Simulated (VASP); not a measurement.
MoIr (space group Pmma): the measured cell of entry 1523679 of the Crystallography Open Database is

```xyz
4
Lattice="4.4290 0.0000 0.0000 0.0000 2.7520 0.0000 0.0000 0.0000 4.8040" Properties=species:S:1:pos:R:3 pbc="T T T"
Ir     1.1073     1.3760     3.2043
Ir     3.3218     1.3760     1.5997
Mo     1.1073     0.0000     0.8023
Mo     3.3218     0.0000     4.0017
```

Method: LDA (Ceperley-Alder, Perdew-Zunger), VASP's LDA PAW potentials (set 64) (plane waves; VASP). Run with 400 eV cut-off, 8×12×7 Γ-centred mesh, tetrahedra with Blöchl corrections, potentials Ir Mo_sv.

The calculation is for a static lattice at zero pressure; the measurement, whose temperature isn't given here, holds thermal and zero-point expansion. The entry's conditions were not checked, so it may have been measured under pressure.

**Question.** How far does the relaxed conventional cell lie from the measured one?

**Answer.** 
|  | measured | computed | difference |
|---|---|---|---|
| a (Å) | 4.429 | 4.391 | -0.9 % |
| b (Å) | 2.752 | 2.741 | -0.4 % |
| c (Å) | 4.804 | 4.772 | -0.7 % |
| V (Å³/atom) | 14.64 | 14.36 | -1.9 % |

The structure comes from a measured MoIr entry (Pmma) of the Crystallography Open Database, whose conditions weren't checked. It was relaxed first. Symmetry was kept, so distortions that lower it aren't found.
